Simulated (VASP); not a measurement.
ZnCd2SeS2:

```
Zn Cd Se S
1.0
    -2.15358    2.15358    6.43013
     2.15358   -2.15358    6.43013
     2.15358    2.15358   -6.43013
Zn Cd Se S
1 2 1 2
Direct
  0.00000 0.00000 0.00000
  0.25000 0.75000 0.50000
  0.75000 0.25000 0.50000
  0.50000 0.50000 0.00000
  0.64413 0.64413 0.00000
  0.35587 0.35587 0.00000
```

The cell was built by a generator and needn't be a form met in nature.

| Property | Result |
| --- | --- |
| Program | VASP 6.6.1 |
| Task | relaxation of cell and atoms |
| Functional | PBE |
| Potentials or basis | VASP PAW PBE potentials, release 64 (Zn, Cd, Se, S) |
| Cutoff | 520 eV |
| k mesh | 5 × 5 × 5 |
| Occupations | gaussian, width 0.15 eV |
| Spin | no spin polarisation |

At the start: pressure 35.9 GPa; volume 19.88 Å³/atom.

Q: Where does the relaxation end?

A: Over 20 steps the energy falls by 1247.9 meV/atom and the volume is 28.30 Å³/atom (+42.3 %); space group I4/mmm (No. 139, to 0.05 Å).

The path:
| step | energy change (eV) | largest force (eV/Å) | pressure (GPa) | volume (Å³) |
| --- | --- | --- | --- | --- |
| 1 | 0.0000 | 12.4487 | 35.86 | 119.29 |
| 2 | -6.6698 | 0.6210 | -1.46 | 206.02 |
| 3 | -6.6832 | 0.6424 | -1.36 | 204.47 |
| 4 | -6.6976 | 0.6349 | -1.23 | 202.57 |
| 5 | -6.7210 | 0.6341 | -1.01 | 198.54 |
| 6 | -6.5186 | 1.2715 | 4.04 | 156.78 |
| 7 | -6.6673 | 0.8523 | -0.11 | 194.29 |
| 8 | -6.6599 | 0.8393 | -0.23 | 196.69 |
| 9 | -6.8339 | 0.8768 | -0.30 | 195.58 |
| 10 | -7.2231 | 0.6160 | -1.27 | 191.27 |
| 11 | -5.8644 | 1.0906 | -8.22 | 178.67 |
| 12 | -7.2679 | 0.3562 | -2.07 | 190.49 |
| 13 | -7.3738 | 0.6641 | 0.16 | 178.44 |
| 14 | -7.3779 | 0.7629 | 0.72 | 175.55 |
| 15 | -7.4425 | 0.3770 | 0.34 | 172.10 |
| 16 | -7.4650 | 0.0490 | 0.03 | 168.89 |
| 17 | -7.4826 | 0.0882 | 0.10 | 168.97 |
| 18 | -7.4869 | 0.1122 | 0.24 | 169.01 |
| 19 | -7.4870 | 0.1231 | 0.12 | 169.01 |
| 20 | -7.4875 | 0.0063 | -0.25 | 169.80 |

Final structure:
```
Zn Cd Se S
1.0
    -2.08013    2.08013    9.81041
     2.08013   -2.08013    9.81041
     2.08013    2.08013   -9.81041
Zn Cd Se S
1 2 1 2
Direct
  0.00000 0.00000 0.00000
  0.25000 0.75000 0.50000
  0.75000 0.25000 0.50000
  0.50000 0.50000 0.00000
  0.66970 0.66970 0.00000
  0.33030 0.33030 0.00000
```

Caveat: the k mesh is coarse (spacing up to 0.41 Å⁻¹), so the values aren't converged; the volume moved by over 15 % at a fixed basis, so the end points are rough; the relaxation stopped at a loose force limit of 0.08 eV/Å, so its end isn't a converged minimum.

The PBE cell relaxation behind this (6 atoms in its input) took 8.1 min of wall time on one MPI rank of Intel Xeon Platinum 8488C (Sapphire Rapids). Command: `mpirun -np 1 vasp_std > vasp.out`. The host was shared with other jobs, which can slow a run.
